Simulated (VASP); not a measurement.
Output of a VASP run:

### OSZICAR
```
       N       E                     dE             d eps       ncg     rms          rms(c)
DAV:   1     0.131268750999E+03    0.13127E+03   -0.96487E+03  2496   0.142E+03
DAV:   2    -0.176069680837E+02   -0.14888E+03   -0.14152E+03  2980   0.374E+02
DAV:   3    -0.239134097751E+02   -0.63064E+01   -0.61978E+01  3460   0.756E+01
DAV:   4    -0.241509844759E+02   -0.23757E+00   -0.23741E+00  3364   0.132E+01
DAV:   5    -0.241557453830E+02   -0.47609E-02   -0.47608E-02  3412   0.165E+00    0.254E+01
DAV:   6    -0.211122424779E+02    0.30435E+01   -0.15031E+01  2996   0.325E+01    0.110E+01
DAV:   7    -0.210519127480E+02    0.60330E-01   -0.93485E-01  3308   0.800E+00    0.737E+00
DAV:   8    -0.210318387382E+02    0.20074E-01   -0.16454E-01  2888   0.389E+00    0.101E+00
DAV:   9    -0.210273321223E+02    0.45066E-02   -0.38797E-02  3240   0.132E+00    0.428E-01
DAV:  10    -0.210271631775E+02    0.16894E-03   -0.32851E-03  2860   0.677E-01    0.199E-01
DAV:  11    -0.210271478717E+02    0.15306E-04   -0.20624E-04  2888   0.177E-01    0.368E-02
DAV:  12    -0.210271458994E+02    0.19723E-05   -0.45736E-06  3572   0.238E-02    0.920E-03
DAV:  13    -0.210271458613E+02    0.38125E-07   -0.49445E-07  2960   0.829E-03
   1 F= -.21027146E+02 E0= -.21026818E+02  d E =-.983136E-03
```

File OUTCAR:
```
------------------------ aborting loop because EDIFF is reached ----------------------------------------
  FORCE on cell =-STRESS in cart. coord.  units (eV):
  Direction    XX          YY          ZZ          XY          YZ          ZX
  --------------------------------------------------------------------------------------
  Total        1.2534729      1.2534729      1.2534729      0.0000000      0.0000000      0.0000000
  in kB       87.9458832     87.9458832     87.9458832      0.0000000      0.0000000      0.0000000
  external PRESSURE =      87.9458832 kB  Pullay stress =       0.0000000 kB
  volume of cell :       22.84
      direct lattice vectors                 reciprocal lattice vectors
     0.000000000  2.251783742  2.251783742    -0.222046190  0.222046190  0.222046190
     2.251783742  0.000000000  2.251783742     0.222046190 -0.222046190  0.222046190
     2.251783742  2.251783742  0.000000000     0.222046190  0.222046190 -0.222046190
  FREE ENERGIE OF THE ION-ELECTRON SYSTEM (eV)
  ---------------------------------------------------
  free  energy   TOTEN  =       -21.0271458613 eV

  energy  without entropy=      -21.0261627251  energy(sigma->0) =      -21.02681815
```
(Selected blocks of OUTCAR.)

POSCAR:
```
ZrN
1
    0.0000000000     2.2517837420     2.2517837420
    2.2517837420     0.0000000000     2.2517837420
    2.2517837420     2.2517837420     0.0000000000
Zr N
1 1
Direct
  0.0000000000   0.0000000000   0.0000000000
  0.5000000000   0.5000000000   0.5000000000
```

Task: Reconstruct the remaining input files.

Result: One answer among several that fit: the input of the run itself, AM05 GGA, plane waves, VASP's PBE PAW potentials (set 64).

**INCAR**
```
! general
SYSTEM  = ZrN
PREC    = Accurate
ENCUT   = 520
LREAL   = .False.
LASPH   = .True.

! electronic loop
EDIFF   = 1E-7
NELM    = 100
ALGO    = Normal
LMAXMIX = 4

! smearing
ISMEAR  = 1
SIGMA   = 0.1

! functional
GGA     = AM

! ions
ISIF    = 2

! output
LWAVE   = .False.
LCHARG  = .False.
```

KPOINTS:
```
Automatic mesh
0
gamma
 14 14 14
0 0 0
```

POTCAR, in this order: Zr_sv N (PBE.64 set). Program: vasp_std.

The compound is ZrN in the rock salt structure. This cell is one point of a volume scan, at 0.97 of the reference volume. The electron count is odd and the run is not spin-polarised, which forces a metal.
